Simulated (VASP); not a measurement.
# SiH₃I, excited state by fixed occupations: which settings are enough?

SiH₃I, molecule in box, 5 atoms in the cell. BLYP, excited states by fixed occupations; PAW potentials Si, I, H (PBE set). VASP 6.6.1.

Wanted: vertical excitation within 0.03 eV; triplet within 0.03 eV.

Electron moved: highest filled to lowest empty level.

POSCAR of the starting run:
```
SiH3I
1.0
   11.0520000000      0.0000000000      0.0000000000
    0.0000000000     10.6700000000      0.0000000000
    0.0000000000      0.0000000000     10.8320000000
Si I H
1 1 3
Direct
    0.4504845300      0.4819545900      0.5004569700
    0.6380778300      0.3889300200      0.5757041400
    0.3619221700      0.4838008300      0.6030390600
    0.4047285200      0.4046371700      0.3969609400
    0.4766424500      0.6110699800      0.4579913800
```

The series start from Algorithm at fixed occupations: Damped, LDIAG false; Cutoff (eV): 400; SCF threshold (eV): 1e-5; Vacuum (Å): 8. Each series keeps the choices made before it, and each single choice may use up half of a tolerance. Times cover all steps of a run.

## Algorithm at fixed occupations

| Algorithm at fixed occupations | Vertical excitation (eV) | Triplet (eV) | Time (s) |
|---|---|---|---|
| Damped, LDIAG false | 5.148 | 5.058 | 89 |
| All, LDIAG false | 5.148 | 5.058 | 98 |
| VeryFast, LDIAG false | 7.797 | 7.657 | 343 |
| Normal | no result | no result | 445 |

## Cutoff (eV)

| Cutoff (eV) | Vertical excitation (eV) | Triplet (eV) |
|---|---|---|
| 300 | 5.144 | 5.054 |
| 350 | 5.147 | 5.056 |
| 400 | 5.148 | 5.058 |
| 450 | 5.149 | 5.058 |
| 520 | 5.149 | 5.059 |
| 650 (reference) | 5.149 | 5.059 |

## SCF threshold (eV)

| SCF threshold (eV) | Vertical excitation (eV) | Triplet (eV) |
|---|---|---|
| 0.0001 | 5.144 | 5.054 |
| 1e-5 (reference) | 5.144 | 5.054 |
| 1e-6 | no result | no result |

## Vacuum (Å)

| Vacuum (Å) | Vertical excitation (eV) | Triplet (eV) | Time (s) |
|---|---|---|---|
| 6 | 5.198 | 5.104 | 36 |
| 8 | 5.144 | 5.054 | 49 |
| 10 | 5.130 | 5.041 | 72 |
| 12 (reference) | 5.126 | 5.038 | 106 |

## Question

The rows run from the loosest to the tightest (no order: algorithm at fixed occupations). For each series: choose the loosest value from which every tighter one stays within half of the tolerance; where there is no order, keep the first row unless others stay within half of the tolerance and take at least 30 % less time, and then take the fastest.

## Answer

- Algorithm at fixed occupations: Damped, LDIAG false
- Cutoff (eV): 300
- SCF threshold (eV): 0.0001
- Vacuum (Å): 10

## All choices together

| Input | Vertical excitation (eV) | Triplet (eV) |
|---|---|---|
| fixed occupations from random orbitals, ALGO = Normal, at the starting cutoff and vacuum (naive) | no result | no result |
| chosen settings | 5.130 | 5.041 |
| reference settings throughout | 5.132 | 5.043 |

The tolerance is met.

## The input

INCAR.step1:
```
PREC = Accurate
ENCUT = 300
EDIFF = 1E-4
NELM = 200
ALGO = Normal
ISMEAR = 0
SIGMA = 0.01
LREAL = F
LASPH = T
LMAXMIX = 4
LORBIT = 11
LWAVE = T
LCHARG = F
GGA = B5
ALDAX = 1.0
AGGAX = 1.0
AGGAC = 1.0
ALDAC = 0.0
ISYM = 0
ISPIN = 2
MAGMOM = 5*0
NBANDS = 15
NUPDOWN = 0
```

INCAR.step2:
```
PREC = Accurate
ENCUT = 300
EDIFF = 1E-4
NELM = 300
ALGO = Damped
ISMEAR = -2
SIGMA = 0.01
LREAL = F
LASPH = T
LMAXMIX = 4
LORBIT = 11
LWAVE = F
LCHARG = F
GGA = B5
ALDAX = 1.0
AGGAX = 1.0
AGGAC = 1.0
ALDAC = 0.0
ISYM = 0
ISPIN = 2
MAGMOM = 5*0
NBANDS = 16
ISTART = 1
TIME = 0.4
LDIAG = F
FERWE = 7*1 9*0
FERDO = 6*1 1*0 1*1 8*0
```

INCAR.step3, as INCAR.step2 but for:
```
- FERWE = 7*1 9*0
- FERDO = 6*1 1*0 1*1 8*0
+ FERWE = 8*1 8*0
+ FERDO = 6*1 10*0
```

KPOINTS:
```
k-points
0
Gamma
  1 1 1
```

POSCAR:
```
SiH3I
1.0
   13.0520000000      0.0000000000      0.0000000000
    0.0000000000     12.6700000000      0.0000000000
    0.0000000000      0.0000000000     12.8320000000
Si I H
1 1 3
Direct
    0.4580718800      0.4848030500      0.5003857500
    0.6169198800      0.4064623600      0.5639051500
    0.3830801200      0.4863578600      0.5869797300
    0.4193271600      0.4196901400      0.4130202700
    0.4802215800      0.5935376400      0.4645387100
```

Commands (each step's output is kept before the next begins):
```
cat potpaw_PBE.64/Si/POTCAR potpaw_PBE.64/I/POTCAR potpaw_PBE.64/H/POTCAR > POTCAR
cp INCAR.step1 INCAR
mpirun -np 4 vasp_gam > vasp.out
cp WAVECAR WAVECAR.0
cp INCAR.step2 INCAR
mpirun -np 4 vasp_gam > vasp.out
cp WAVECAR.0 WAVECAR
cp INCAR.step3 INCAR
mpirun -np 4 vasp_gam > vasp.out
```

Limits: The excited determinant mixes singlet and triplet.

The chosen input took VASP 6.6.1 72 s on 4 cores (Intel Xeon 6975P-C (Granite Rapids)), a shared host.
